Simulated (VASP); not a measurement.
# TaW in VASP: single point with PBEsol

Aim: the single point of TaW with PBEsol.

Everything below comes from runs of VASP 6.6.1. Logs are shortened: lines on timing, memory, paths and dates and some standing lists are left out, and cuts for length are marked.

**1. The cell of the first run**

The cell holds a disordered packing, 16 atoms: a = 6.447 Å, b = 6.637 Å, c = 6.661 Å, α = 90.37°, β = 90.87°, γ = 90.45°.

**2. Single point, PBEsol**

The input, INCAR:

```
PREC = Accurate
ENCUT = 400
EDIFF = 1E-6
ISMEAR = -1
SIGMA = 0.3249
LREAL = False
LASPH = True
NELM = 120
ALGO = Normal
ISIF = 2
LWAVE = False
LCHARG = False
GGA = PS
ISYM = 0
NBANDS = 114
GGA_COMPAT = False
```

The input, KPOINTS:

```
Automatic mesh
0
Gamma
  1 1 1
  0.25 0.25 0.25
```

The input, POSCAR:

```
TaW
1.0
    6.4472240000     -0.0260370000     -0.0498210000
   -0.0260370000      6.6369530000     -0.0216100000
   -0.0498210000     -0.0216100000      6.6608000000
Ta W
8 8
Direct
    0.0270809226      0.2768766127      0.2841720968
    0.8729659354      0.3062118730      0.9117258099
    0.7131883991      0.6258444554      0.3209138929
    0.6501850452      0.7256083790      0.9468690347
    0.2420956563      0.1236209276      0.5590856798
    0.1340688852      0.9011558941      0.8808682778
    0.4294974801      0.9891169127      0.2030835351
    0.8509058948      0.9384292008      0.2225572660
    0.2318916011      0.4761984816      0.8313826749
    0.9878018376      0.6454495262      0.6336313115
    0.2687438825      0.6981160326      0.2460440753
    0.5434511746      0.3347684444      0.1349649632
    0.5891724167      0.4701891970      0.6389319522
    0.4739797781      0.1176227219      0.8558290256
    0.8125092156      0.9957526402      0.5814516629
    0.4567714885      0.8536987277      0.5990917370
```

Potentials or basis: VASP PAW PBE potentials, release 64 (Ta_pv, W_sv).

The run is started by

```
$ cat potpaw_PBE.64/Ta_pv/POTCAR potpaw_PBE.64/W_sv/POTCAR > POTCAR
$ mpirun -np 1 vasp_std > vasp.out
```

OUTCAR:

```text
PREC = Accurate
   ENCUT = 400
   EDIFF = 1E-6
   ISMEAR = -1
   LREAL = False
   LASPH = True
   NELM = 120
   ISIF = 2
   GGA = PS
   ISYM = 0

 ion  position               nearest neighbor table
   1  0.027  0.277  0.284-   5 2.51   8 2.54   2 2.67  15 3.07   3 3.10  11 3.20   7 3.28  12 3.28
                            10 3.38  12 3.51
   2  0.873  0.306  0.912-  12 2.62   9 2.63   1 2.67  13 2.79  14 2.87  10 3.02  15 3.02   4 3.15
                             6 3.19   8 3.21   5 3.58
   3  0.713  0.626  0.321-   8 2.35  13 2.50  12 2.52   4 2.61  10 2.72  16 2.92  11 2.94  15 3.06
                             1 3.10   7 3.13
   4  0.650  0.726  0.947-   3 2.61   8 2.63  13 2.68  16 2.76   7 2.84  14 2.91  12 2.97  10 3.08
                             2 3.15  11 3.19  15 3.22   9 3.23   6 3.36   6 3.56
   5  0.242  0.124  0.559-  16 2.29  14 2.46   1 2.51   6 2.71   7 2.82  15 2.90   9 2.95  13 3.23
                            11 3.51   8 3.56   2 3.58
   6  0.134  0.901  0.881-  10 2.52  14 2.62   5 2.71  16 2.84   7 2.90  11 2.91   9 2.91  15 2.93
                             8 2.95   2 3.19   4 3.36   4 3.56
   7  0.429  0.989  0.203-  11 2.21  12 2.45  14 2.49   8 2.74  16 2.80   5 2.82   4 2.84   6 2.90
                             3 3.13   1 3.28  15 3.50
   8  0.851  0.938  0.223-   3 2.35  15 2.43   1 2.54   4 2.63   7 2.74   6 2.95  11 3.14   2 3.21
                            12 3.36  10 3.48   5 3.56
   9  0.232  0.476  0.831-  10 2.34   2 2.63  13 2.65  14 2.86   6 2.91   5 2.95  12 2.99  11 3.13
                             4 3.23  16 3.29
  10  0.988  0.645  0.634-   9 2.34   6 2.52  15 2.62   3 2.72  13 2.81   2 3.02   4 3.08  11 3.20
                            16 3.33   1 3.38   8 3.48
  11  0.269  0.698  0.246-   7 2.21  16 2.82   6 2.91   3 2.94  12 3.10   9 3.13   8 3.14   4 3.19
                            10 3.20   1 3.20   5 3.51
  12  0.543  0.335  0.135-  14 2.38   7 2.45   3 2.52   2 2.62   4 2.97   9 2.99  11 3.10   1 3.28
                             8 3.36  13 3.45  13 3.48   1 3.51
  13  0.589  0.470  0.639-   3 2.50   9 2.65   4 2.68  16 2.70   2 2.79  10 2.81  14 2.86   5 3.23
                            12 3.45  12 3.48
  14  0.474  0.118  0.856-  12 2.38  16 2.44   5 2.46   7 2.49   6 2.62  13 2.86   9 2.86   2 2.87
                             4 2.91  15 2.98
  15  0.813  0.996  0.581-   8 2.43  16 2.48  10 2.62   5 2.90   6 2.93  14 2.98   2 3.02   3 3.06
                             1 3.07   4 3.22   7 3.50
  16  0.457  0.854  0.599-   5 2.29  14 2.44  15 2.48  13 2.70   4 2.76   7 2.80  11 2.82   6 2.84
                             3 2.92   9 3.29  10 3.33

IMPORTANT INFORMATION: All symmetrisations will be switched off!
NOSYMM: (Re-)initialisation of all symmetry stuff for point group C_1.

----------------------------------------------------------------------------------------

                                     Primitive cell

  volume of cell :     284.9911

  direct lattice vectors                    reciprocal lattice vectors
     6.447224000 -0.026037000 -0.049821000     0.155116969  0.000612314  0.001162220
    -0.026037000  6.636953000 -0.021610000     0.000612314  0.150675559  0.000493425
    -0.049821000 -0.021610000  6.660800000     0.001162220  0.000493425  0.150142410

  length of vectors
     6.447469067  6.637039253  6.661021375     0.155122531  0.150677611  0.150147719

  position of ions in fractional coordinates (direct lattice)
     0.027080923  0.276876613  0.284172097
     0.872965935  0.306211873  0.911725810
     0.713188399  0.625844455  0.320913893
     0.650185045  0.725608379  0.946869035
     0.242095656  0.123620928  0.559085680
     0.134068885  0.901155894  0.880868278
[... 8 lines left out ...]
     0.812509216  0.995752640  0.581451663
     0.456771489  0.853698728  0.599091737

  ion indices of the primitive-cell ions
   primitive index   ion index
                 1           1
                 2           2
                 3           3
                 4           4
                 5           5
                 6           6
[... 8 lines left out ...]
                15          15
                16          16

----------------------------------------------------------------------------------------

 KPOINTS: Automatic mesh

Automatic generation of k-mesh.
 Grid dimensions read from file:
 generate k-points for:    1    1    1

 Generating k-lattice:

  Cartesian coordinates                     Fractional coordinates (reciprocal lattice)
     0.155116969  0.000612314  0.001162220     1.000000000 -0.000000000 -0.000000000
     0.000612314  0.150675559  0.000493425     0.000000000  1.000000000  0.000000000
     0.001162220  0.000493425  0.150142410     0.000000000  0.000000000  1.000000000

  Length of vectors
     0.155122531  0.150677611  0.150147719

  Shift w.r.t. Gamma in fractional coordinates (k-lattice)
     0.250000000  0.250000000  0.250000000

 Subroutine IBZKPT returns following result:
 ===========================================

 Found      1 irreducible k-points:

 Following reciprocal coordinates:
            Coordinates               Weight
  0.250000  0.250000  0.250000      2.000000
   k-points           NKPTS =      1   k-points in BZ     NKDIM =      1   number of bands    NBANDS=    114
   number of dos      NEDOS =    301   number of ions     NIONS =     16
   total plane-waves  NPLWV =  96768
   dimension x,y,z NGX =    42 NGY =   48 NGZ =   48
   dimension x,y,z NGXF=    84 NGYF=   96 NGZF=   96
   ions per type =               8   8
   NGX,Y,Z   is equivalent  to a cutoff of  10.83, 12.02, 11.98 a.u.
   NGXF,Y,Z  is equivalent  to a cutoff of  21.66, 24.05, 23.96 a.u.
 SYSTEM =  unknown system
   PREC   = accura    normal or accurate (medium, high low for compatibility)
   ISTART =      0    job   : 0-new  1-cont  2-samecut
   ICHARG =      2    charge: 1-file 2-atom 10-const
   ISPIN  =      1    spin polarized calculation?
   LNONCOLLINEAR =      F non collinear calculations
   LSORBIT =      F    spin-orbit coupling
   LASPH  =      T    aspherical Exc in radial PAW
   ENCUT  =  400.0 eV  29.40 Ry    5.42 a.u.  10.51 10.82 10.86*2*pi/ulx,y,z
   NELM   =    120;   NELMIN=  2; NELMDL= -5     # of ELM steps
   EDIFF  = 0.1E-05   stopping-criterion for ELM
   LREAL  =      F    real-space projection
   EDIFFG = 0.1E-04   stopping-criterion for IOM
   NSW    =      0    number of steps for IOM
   IBRION =     -1    ionic relax: 0-MD 1-quasi-New 2-CG
   NFREE  =      0    steps in history (QN), initial steepest desc. (CG)
   ISIF   =      2    stress and relaxation
   ISYM   =      0    0-nonsym 1-usesym 2-fastsym
   POTIM  = 0.5000    time-step for ionic-motion
   TEBEG  =    0.0;   TEEND  =   0.0 temperature during run
   PSTRESS=    0.0 pullay stress
   NELECT =     200.0000    total number of electrons
   NUPDOWN=      -1.0000    fix difference up-down
   EMIN   =  10.00;   EMAX   =-10.00  energy-range for DOS
   EFERMI =   0.00;   METHOD = LEGACY
   ISMEAR =    -1;   SIGMA  =   0.32  broadening in eV -4-tet -1-fermi 0-gaus
   EFERMI_NEDOS =   21; number of points for ismear=-14 and -15
   IALGO  =     38    algorithm
   IMIX   =      4    mixing-type and parameters
     AMIX     =   0.40;   BMIX     =  1.00
     AMIX_MAG =   1.60;   BMIX_MAG =  1.00
  volume/ion in A,a.u.               =      17.81       120.20
  Fermi-wavevector in a.u.,A,eV,Ry     =   1.454815  2.749202 28.796547  2.116486
  Thomas-Fermi vector in A             =   2.571922
   LORBIT       =      0    0 simple, 1 ext, 2 COOP (PROOUT), +10 PAW based schemes
   GGA     = PS    functional components
   LHFCALC =     F    Hartree Fock is set to
   AEXX    =    0.0000 exact exchange contribution
   IVDW    =     0    specifies the selected vdW correction
   LEPSILON=     F    determine dielectric tensor
   LRPA    =     F    only Hartree local field effects (RPA)
 non-spin polarized calculation
  energy-cutoff  :      400.00
  volume of cell :      284.99
 maximum number of plane-waves:      5179
 NGX is ok and might be reduce to    42
   NGX = 21   NGY = 21   NGZ = 21

 number of electron     199.9999999 magnetization

 Free energy of the ion-electron system (eV)
  ---------------------------------------------------
  ext. energy  EPLUGINS =         0.00000000
  ---------------------------------------------------
  free energy    TOTEN  =      -193.21340546 eV

  energy without entropy =     -188.16821581  energy(sigma->0) =     -190.69081064

 E-fermi :   7.5380     XC(G=0): -12.7658

 val. band max:        7.5043044898   @ k =   0.2500   0.2500   0.2500
 cond. band min:       7.5875786487   @ k =   0.2500   0.2500   0.2500
 fundamental gap:      0.0832741590
 Fermi energy:         7.5380287905

 k-point     1 :       0.2500    0.2500    0.2500
  band No.  band energies     occupation
      1     -66.1748      2.00000
      2     -66.1354      2.00000
      3     -66.0369      2.00000
      4     -66.0157      2.00000
      5     -65.9538      2.00000
      6     -65.8398      2.00000
[... 104 lines left out ...]
    111       9.0533      0.01869
    112       9.2166      0.01134
 [bands above 112 left out]

------------------------ aborting loop because EDIFF is reached ----------------------------------------

  FORCE on cell =-STRESS in cart. coord.  units (eV):
  Direction    XX          YY          ZZ          XY          YZ          ZX
  --------------------------------------------------------------------------------------
  -------------------------------------------------------------------------------------
  Total       20.3449975     42.7914854     41.2763626     11.4602515     -2.1014264     10.6666904
  in kB      114.3765482    240.5673623    232.0495675     64.4278286    -11.8139067     59.9665460
  external PRESSURE =     195.6644927 kB  Pullay stress =       0.0000000 kB

 VOLUME and BASIS-vectors are now :
 -----------------------------------------------------------------------------
  energy-cutoff  :      400.00
  volume of cell :      284.99
      direct lattice vectors                 reciprocal lattice vectors
     6.447224000 -0.026037000 -0.049821000     0.155116969  0.000612314  0.001162220
    -0.026037000  6.636953000 -0.021610000     0.000612314  0.150675559  0.000493425
    -0.049821000 -0.021610000  6.660800000     0.001162220  0.000493425  0.150142410

 POSITION                                       TOTAL-FORCE (eV/Angst)
 -----------------------------------------------------------------------------------
      0.15323      1.83077      1.88548        -0.003121      3.299097     -0.586288
      5.57481      1.98988      6.02271         0.108324     -0.171932     -1.605995
      4.56580      4.12820      2.08849         0.193908     -1.886943      0.940396
      4.12582      4.77844      6.25883        -0.553059     -0.639008     -2.068247
      1.52977      0.80208      3.70923        -4.073148      4.742806     -2.230307
      0.79702      5.95840      5.84113        -1.691333     -0.408472      2.722012
[... 8 lines left out ...]
      5.18353      6.57504      3.81094         0.241553      2.059732      2.487119
      2.89283      5.64112      3.94922         0.346864     -7.215288     -0.226611
 -----------------------------------------------------------------------------------
    total drift:                               -0.001056     -0.000069     -0.000025

  FREE ENERGIE OF THE ION-ELECTRON SYSTEM (eV)
  ---------------------------------------------------
  free  energy   TOTEN  =      -193.2134054585 eV

  energy  without entropy=     -188.1682158129  energy(sigma->0) =     -190.69081064
```

Run time: 2.7 min. Hardware: 1 thread of Intel Xeon 8481C, shared host; peak memory 0.28 GiB.

What came out:

```yaml
Free_energy: -193.2134 eV
Pressure: 19.6 GPa
Largest_force: 7.479 eV/Å
```

Forces on the atoms (eV/Å):
```
Ta  -0.003  3.299 -0.586
Ta   0.108 -0.172 -1.606
Ta   0.194 -1.887  0.940
Ta  -0.553 -0.639 -2.068
Ta  -4.073  4.743 -2.230
Ta  -1.691 -0.408  2.722
Ta   0.561  2.785  2.594
Ta   4.218  2.520 -2.479
W    2.819 -1.107  3.062
W   -0.963  0.733 -3.520
W   -3.310 -6.707  0.052
W   -0.520  2.885  1.126
W   -0.596 -1.757  0.628
W    3.221  0.868 -0.895
W    0.242  2.060  2.487
W    0.347 -7.215 -0.227
```

Levels at points of the mesh, in eV from the Fermi level:
```tsv
k point	band 97	band 98	band 99	band 100	band 101	band 102	band 103	band 104
(0.25, 0.25, 0.25)	-0.56	-0.32	-0.17	-0.03	0.05	0.10	0.35	0.47
```

Caveat: the k points lie up to 0.97 Å⁻¹ apart, too coarse for converged energies, forces and pressures; the atoms stand as in a frame of molecular dynamics; so wide a smearing shifts energies and pressures; the PAW data sets were made with another functional, which shifts forces and pressure a little; spin-orbit coupling is left out, which moves the levels of the heavy elements.
